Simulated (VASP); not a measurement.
Consider the following.

```
CELL_PARAMETERS angstrom
      3.82421     0.00000     0.00000
     -1.91210     3.31186     0.00000
      0.00000     0.00000     6.71825
ATOMIC_POSITIONS crystal
  Ti 0.99069 0.98659 0.00469
  Te 0.65794 0.34552 0.74049
  Te 0.35136 0.66788 0.25482
```

Calculation: PBE GGA, VASP's PBE PAW potentials (set 64) (plane waves; VASP). Numerical set-up: 300 eV cut-off, 7×7×4 Γ-centred mesh shifted by (0.5, 0.5, 0.5), Fermi-Dirac smearing of 0.14 eV, potentials Ti_sv Te.

At this cut-off the stress carries a Pulay error, which pulls relaxed volumes low.

**Question.** Estimate the energy per atom (σ→0), pressure, largest force.

**Answer.** 
```
Item                           Result
---------------------  --------------
energy per atom (σ→0)  -5.388 eV/atom
pressure                    -1.19 GPa
largest force              0.512 eV/Å
```

The structure comes from a computed database's TiTe2 entry; how it stands against other phases isn't given here. The cell was not relaxed at this level, atoms are displaced from their ideal sites.
